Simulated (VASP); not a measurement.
Method: LDA (Ceperley-Alder, Perdew-Zunger), VASP's LDA PAW potentials (set 64) (plane waves; VASP).

VASP input:

File POSCAR:
```
Pd3Au
7.7778920
  1.0000000172   0.0000000000   0.0000000000
  0.0000000000   1.0000000172   0.0000000000
  0.0000000000   0.0000000000   1.0000000172
Pd Au
24 8
Cartesian
  0.2500000043   0.2500000043   0.0000000000
  0.2500000043   0.2500000043   0.5000000086
  0.2500000043   0.7500000129   0.0000000000
  0.2500000043   0.7500000129   0.5000000086
  0.7500000129   0.2500000043   0.0000000000
  0.7500000129   0.2500000043   0.5000000086
  0.7500000129   0.7500000129   0.0000000000
  0.7500000129   0.7500000129   0.5000000086
  0.0000000000   0.2500000043   0.2500000043
  0.0000000000   0.2500000043   0.7500000129
  0.0000000000   0.7500000129   0.2500000043
  0.0000000000   0.7500000129   0.7500000129
  0.5000000086   0.2500000043   0.2500000043
  0.5000000086   0.2500000043   0.7500000129
  0.5000000086   0.7500000129   0.2500000043
  0.5000000086   0.7500000129   0.7500000129
  0.2500000043   0.0000000000   0.2500000043
  0.2500000043   0.0000000000   0.7500000129
  0.2500000043   0.5000000086   0.2500000043
  0.2500000043   0.5000000086   0.7500000129
  0.7500000129   0.0000000000   0.2500000043
  0.7500000129   0.0000000000   0.7500000129
  0.7500000129   0.5000000086   0.2500000043
  0.7500000129   0.5000000086   0.7500000129
  0.0000000000   0.0000000000   0.0000000000
  0.0000000000   0.0000000000   0.5000000086
  0.0000000000   0.5000000086   0.0000000000
  0.0000000000   0.5000000086   0.5000000086
  0.5000000086   0.0000000000   0.0000000000
  0.5000000086   0.0000000000   0.5000000086
  0.5000000086   0.5000000086   0.0000000000
  0.5000000086   0.5000000086   0.5000000086
```

INCAR:
```
LPHON_DISPERSION  =  T
LCHARG  =  F
ENCUT  =  400   ! plane-wave cut-off (eV)
NFREE  =  2
NELM  =  100   ! most electronic steps
ALGO  =  Normal
ISIF  =  2   ! forces and stress, cell fixed
LMAXMIX  =  6   ! l cut-off of mixed one-centre charges
EDIFF  =  1E-7   ! SCF stop (eV)
LREAL  =  F   ! projection in real space or not
SYSTEM  =  Pd3Au
NSW  =  1   ! most ionic steps
SIGMA  =  0.1
IBRION  =  6   ! finite differences
POTIM  =  0.015   ! step
PREC  =  Accurate
LASPH  =  T   ! aspherical one-centre terms
LWAVE  =  F
ISMEAR  =  1   ! Methfessel-Paxton
```

### KPOINTS
```
kpoints
0
G
3 3 3
```

QPOINTS:
```
k-points along high-symmetry lines
13
Line-mode
Cartesian
  0.000000   0.000000   0.000000 ! GAMMA
  0.000000   0.128570   0.000000 ! X

  0.000000   0.128570   0.000000 ! X
  0.128570   0.128570   0.000000 ! M

  0.128570   0.128570   0.000000 ! M
  0.000000   0.000000   0.000000 ! GAMMA

  0.000000   0.000000   0.000000 ! GAMMA
  0.128570   0.128570   0.128570 ! R

  0.128570   0.128570   0.128570 ! R
  0.000000   0.128570   0.000000 ! X

  0.128570   0.128570   0.128570 ! R
  0.128570   0.128570   0.000000 ! M
```

POTCAR, in this order: Pd Au (LDA.64 set). Program: vasp_std.

Output of the run:

File OSZICAR:
```
...
DAV:   7    -0.193911610229E+03    0.12778E+01   -0.14726E+01  1604   0.175E+01    0.150E+01
DAV:   8    -0.193266695206E+03    0.64492E+00   -0.28646E+00  1596   0.797E+00    0.707E+00
DAV:   9    -0.193204832684E+03    0.61863E-01   -0.13391E-01  1632   0.173E+00    0.586E-01
DAV:  10    -0.193204898731E+03   -0.66047E-04   -0.10404E-02  1624   0.316E-01    0.423E-01
DAV:  11    -0.193204506000E+03    0.39273E-03   -0.30599E-03  1632   0.259E-01    0.899E-02
DAV:  12    -0.193204433182E+03    0.72818E-04   -0.36260E-04  1628   0.860E-02    0.237E-02
DAV:  13    -0.193204431561E+03    0.16207E-05   -0.10032E-05  1640   0.135E-02    0.987E-03
DAV:  14    -0.193204430884E+03    0.67719E-06   -0.29270E-06  1640   0.517E-03    0.206E-03
DAV:  15    -0.193204430856E+03    0.28547E-07   -0.60376E-08   848   0.108E-03
   1 F= -.19320443E+03 E0= -.19319103E+03  d E =-.402091E-01
 Found     3 degrees of freedom:
       N       E                     dE             d eps       ncg     rms          rms(c)
DAV:   1    -0.193202078208E+03    0.23527E-02   -0.13089E+00  3136   0.207E+00    0.120E-01
DAV:   2    -0.193203390794E+03   -0.13126E-02   -0.13718E-02  3236   0.295E-01    0.760E-02
DAV:   3    -0.193203344416E+03    0.46379E-04   -0.33816E-04  3260   0.540E-02    0.681E-02
DAV:   4    -0.193203321094E+03    0.23322E-04   -0.14205E-04  3316   0.451E-02    0.553E-02
DAV:   5    -0.193203306350E+03    0.14744E-04   -0.26953E-04  3256   0.521E-02    0.539E-02
DAV:   6    -0.193203282728E+03    0.23621E-04   -0.12756E-04  3288   0.468E-02    0.151E-02
DAV:   7    -0.193203280627E+03    0.21014E-05   -0.10865E-05  3244   0.150E-02    0.119E-02
DAV:   8    -0.193203278822E+03    0.18053E-05   -0.35351E-06  3260   0.869E-03    0.567E-03
DAV:   9    -0.193203278389E+03    0.43262E-06   -0.99409E-07  3256   0.324E-03    0.354E-03
DAV:  10    -0.193203278178E+03    0.21069E-06   -0.66416E-07  3204   0.265E-03    0.160E-03
DAV:  11    -0.193203278154E+03    0.24498E-07   -0.20606E-07  1804   0.170E-03
   2 F= -.19320328E+03 E0= -.19318988E+03  d E =-.401853E-01
       N       E                     dE             d eps       ncg     rms          rms(c)
DAV:   1    -0.193199574651E+03    0.37035E-02   -0.40703E+00  3136   0.368E+00    0.230E-01
DAV:   2    -0.193203641660E+03   -0.40670E-02   -0.42536E-02  3244   0.528E-01    0.148E-01
DAV:   3    -0.193203516837E+03    0.12482E-03   -0.13364E-03  3268   0.118E-01    0.140E-01
DAV:   4    -0.193203401022E+03    0.11582E-03   -0.78088E-04  3320   0.102E-01    0.103E-01
DAV:   5    -0.193203393929E+03    0.70928E-05   -0.92155E-04  3264   0.107E-01    0.108E-01
DAV:   6    -0.193203293350E+03    0.10058E-03   -0.45212E-04  3276   0.904E-02    0.263E-02
DAV:   7    -0.193203286704E+03    0.66459E-05   -0.36116E-05  3244   0.263E-02    0.205E-02
DAV:   8    -0.193203280406E+03    0.62982E-05   -0.12130E-05  3252   0.143E-02    0.101E-02
DAV:   9    -0.193203278986E+03    0.14195E-05   -0.31950E-06  3244   0.637E-03    0.646E-03
DAV:  10    -0.193203278244E+03    0.74200E-06   -0.26569E-06  3248   0.494E-03    0.292E-03
DAV:  11    -0.193203278178E+03    0.66244E-07   -0.70113E-07  3012   0.336E-03
   3 F= -.19320328E+03 E0= -.19318988E+03  d E =-.401853E-01
       N       E                     dE             d eps       ncg     rms          rms(c)
DAV:   1    -0.193201008675E+03    0.22696E-02   -0.26136E+00  2352   0.298E+00    0.149E-01
DAV:   2    -0.193203620649E+03   -0.26120E-02   -0.26936E-02  2420   0.427E-01    0.111E-01
DAV:   3    -0.193203622135E+03   -0.14862E-05   -0.13571E-03  2432   0.118E-01    0.130E-01
DAV:   4    -0.193203498525E+03    0.12361E-03   -0.36079E-04  2484   0.692E-02    0.610E-02
DAV:   5    -0.193203491711E+03    0.68139E-05   -0.30138E-04  2440   0.670E-02    0.692E-02
DAV:   6    -0.193203444695E+03    0.47016E-04   -0.16170E-04  2420   0.586E-02    0.149E-02
DAV:   7    -0.193203443211E+03    0.14836E-05   -0.14697E-05  2436   0.160E-02    0.122E-02
DAV:   8    -0.193203440993E+03    0.22185E-05   -0.48133E-06  2436   0.838E-03    0.694E-03
DAV:   9    -0.193203440463E+03    0.52942E-06   -0.13721E-06  2440   0.393E-03    0.493E-03
DAV:  10    -0.193203440073E+03    0.39038E-06   -0.87651E-07  2372   0.289E-03    0.324E-03
DAV:  11    -0.193203439820E+03    0.25250E-06   -0.97967E-07  2432   0.247E-03    0.107E-03
DAV:  12    -0.193203439801E+03    0.19132E-07   -0.81184E-08  1236   0.121E-03
   4 F= -.19320344E+03 E0= -.19319004E+03  d E =-.401933E-01
       N       E                     dE             d eps       ncg     rms          rms(c)
DAV:   1    -0.193199579492E+03    0.38603E-02   -0.42461E+00  2352   0.368E+00    0.204E-01
DAV:   2    -0.193203925549E+03   -0.43461E-02   -0.45151E-02  2416   0.528E-01    0.173E-01
DAV:   3    -0.193203822494E+03    0.10306E-03   -0.28966E-03  2432   0.176E-01    0.183E-01
DAV:   4    -0.193203591841E+03    0.23065E-03   -0.48374E-04  2480   0.786E-02    0.100E-01
DAV:   5    -0.193203556191E+03    0.35650E-04   -0.63585E-04  2432   0.963E-02    0.107E-01
DAV:   6    -0.193203453565E+03    0.10263E-03   -0.43596E-04  2416   0.887E-02    0.263E-02
DAV:   7    -0.193203449494E+03    0.40717E-05   -0.40633E-05  2436   0.274E-02    0.214E-02
DAV:   8    -0.193203443241E+03    0.62532E-05   -0.12986E-05  2420   0.139E-02    0.126E-02
DAV:   9    -0.193203441649E+03    0.15916E-05   -0.40759E-06  2452   0.667E-03    0.921E-03
DAV:  10    -0.193203440372E+03    0.12767E-05   -0.32742E-06  2440   0.546E-03    0.576E-03
DAV:  11    -0.193203439786E+03    0.58617E-06   -0.31594E-06  2440   0.456E-03    0.181E-03
DAV:  12    -0.193203439775E+03    0.11478E-07   -0.19423E-07  1360   0.196E-03
   5 F= -.19320344E+03 E0= -.19319004E+03  d E =-.401936E-01
       N       E                     dE             d eps       ncg     rms          rms(c)
DAV:   1    -0.193200865179E+03    0.25746E-02   -0.27300E+00  2352   0.303E+00    0.141E-01
DAV:   2    -0.193203307966E+03   -0.24428E-02   -0.24752E-02  2424   0.424E-01    0.103E-01
DAV:   3    -0.193203267282E+03    0.40683E-04   -0.78268E-04  2460   0.908E-02    0.116E-01
DAV:   4    -0.193203161837E+03    0.10545E-03   -0.31223E-04  2492   0.613E-02    0.598E-02
DAV:   5    -0.193203138328E+03    0.23509E-04   -0.36489E-04  2440   0.532E-02    0.424E-02
DAV:   6    -0.193203121268E+03    0.17060E-04   -0.75829E-05  2440   0.424E-02    0.159E-02
DAV:   7    -0.193203116746E+03    0.45221E-05   -0.17198E-05  2432   0.149E-02    0.133E-02
DAV:   8    -0.193203114145E+03    0.26011E-05   -0.58388E-06  2444   0.103E-02    0.531E-03
DAV:   9    -0.193203113322E+03    0.82253E-06   -0.30318E-06  2460   0.357E-03    0.172E-03
DAV:  10    -0.193203113327E+03   -0.47039E-08   -0.33540E-07  2104   0.136E-03
   6 F= -.19320311E+03 E0= -.19318971E+03  d E =-.402056E-01
       N       E                     dE             d eps       ncg     rms          rms(c)
DAV:   1    -0.193199991464E+03    0.31219E-02   -0.48958E+00  2360   0.370E+00    0.209E-01
DAV:   2    -0.193203635832E+03   -0.36444E-02   -0.37642E-02  2428   0.491E-01    0.161E-01
DAV:   3    -0.193203473001E+03    0.16283E-03   -0.12033E-03  2444   0.115E-01    0.171E-01
DAV:   4    -0.193203230023E+03    0.24298E-03   -0.52561E-04  2488   0.731E-02    0.967E-02
DAV:   5    -0.193203174228E+03    0.55795E-04   -0.10506E-03  2416   0.802E-02    0.610E-02
DAV:   6    -0.193203137911E+03    0.36317E-04   -0.16029E-04  2448   0.618E-02    0.278E-02
DAV:   7    -0.193203122801E+03    0.15110E-04   -0.40433E-05  2432   0.224E-02    0.201E-02
DAV:   8    -0.193203116745E+03    0.60560E-05   -0.13689E-05  2448   0.156E-02    0.101E-02
DAV:   9    -0.193203113815E+03    0.29300E-05   -0.79718E-06  2464   0.682E-03    0.368E-03
DAV:  10    -0.193203113478E+03    0.33740E-06   -0.19335E-06  2472   0.293E-03    0.101E-03
DAV:  11    -0.193203113486E+03   -0.86366E-08   -0.90732E-08  1268   0.116E-03
   7 F= -.19320311E+03 E0= -.19318971E+03  d E =-.402046E-01
```

**OUTCAR**
```
------------------------ aborting loop because EDIFF is reached ----------------------------------------
  FORCE on cell =-STRESS in cart. coord.  units (eV):
  Direction    XX          YY          ZZ          XY          YZ          ZX
  --------------------------------------------------------------------------------------
  Total        1.5197112      1.5197885      1.5197885      0.0000000      0.0000000      0.0000000
  in kB        5.1747086      5.1749717      5.1749717      0.0000000      0.0000000      0.0000000
  external PRESSURE =       5.1748840 kB  Pullay stress =       0.0000000 kB
  volume of cell :      470.53
      direct lattice vectors                 reciprocal lattice vectors
     7.777892133  0.000000000  0.000000000     0.128569538  0.000000000  0.000000000
     0.000000000  7.777892133  0.000000000     0.000000000  0.128569538  0.000000000
     0.000000000  0.000000000  7.777892133     0.000000000  0.000000000  0.128569538
 POSITION                                       TOTAL-FORCE (eV/Angst)
 -----------------------------------------------------------------------------------
      1.94447      1.94447      0.00000        -0.022422     -0.026786      0.000000
      1.94447      1.94447      3.88895        -0.000001     -0.000321      0.000000
      1.94447      5.83342      0.00000        -0.022422      0.026786      0.000000
      1.94447      5.83342      3.88895        -0.000001      0.000321      0.000000
      5.83342      1.94447      0.00000        -0.023379      0.028283      0.000000
      5.83342      1.94447      3.88895         0.000025      0.000332      0.000000
      5.83342      5.83342      0.00000        -0.023379     -0.028283      0.000000
      5.83342      5.83342      3.88895         0.000025     -0.000332      0.000000
      0.00000      1.94447      1.94447         0.003550     -0.000079     -0.000079
      0.00000      1.94447      5.83342         0.003550     -0.000079      0.000079
      0.00000      5.83342      1.94447         0.003550      0.000079     -0.000079
      0.00000      5.83342      5.83342         0.003550      0.000079      0.000079
      3.88895      1.94447      1.94447        -0.000706      0.000015      0.000015
      3.88895      1.94447      5.83342        -0.000706      0.000015     -0.000015
      3.88895      5.83342      1.94447        -0.000706     -0.000015      0.000015
      3.88895      5.83342      5.83342        -0.000706     -0.000015     -0.000015
      1.94447      0.00000      1.94447        -0.022422      0.000000     -0.026786
      1.94447      0.00000      5.83342        -0.022422      0.000000      0.026786
      1.94447      3.88895      1.94447        -0.000001      0.000000     -0.000321
      1.94447      3.88895      5.83342        -0.000001      0.000000      0.000321
      5.83342      0.00000      1.94447        -0.023379      0.000000      0.028283
      5.83342      0.00000      5.83342        -0.023379      0.000000     -0.028283
      5.83342      3.88895      1.94447         0.000025      0.000000      0.000332
      5.83342      3.88895      5.83342         0.000025      0.000000     -0.000332
     -0.01500      0.00000      0.00000         0.175904      0.000000      0.000000
      0.00000      0.00000      3.88895         0.001604      0.000000      0.000000
      0.00000      3.88895      0.00000         0.001604      0.000000      0.000000
      0.00000      3.88895      3.88895        -0.000107      0.000000      0.000000
      3.88895      0.00000      0.00000        -0.005825      0.000000      0.000000
      3.88895      0.00000      3.88895        -0.000611      0.000000      0.000000
      3.88895      3.88895      0.00000        -0.000611      0.000000      0.000000
      3.88895      3.88895      3.88895        -0.000224      0.000000      0.000000
 -----------------------------------------------------------------------------------
    total drift:                                0.000254      0.000000      0.000007
  FREE ENERGIE OF THE ION-ELECTRON SYSTEM (eV)
  ---------------------------------------------------
  free  energy   TOTEN  =      -193.2031134863 eV

  energy  without entropy=     -193.1629089093  energy(sigma->0) =     -193.18971196
```
(Selected blocks of OUTCAR.)

The cell is a supercell, built from a database entry that may be metastable or hypothetical.
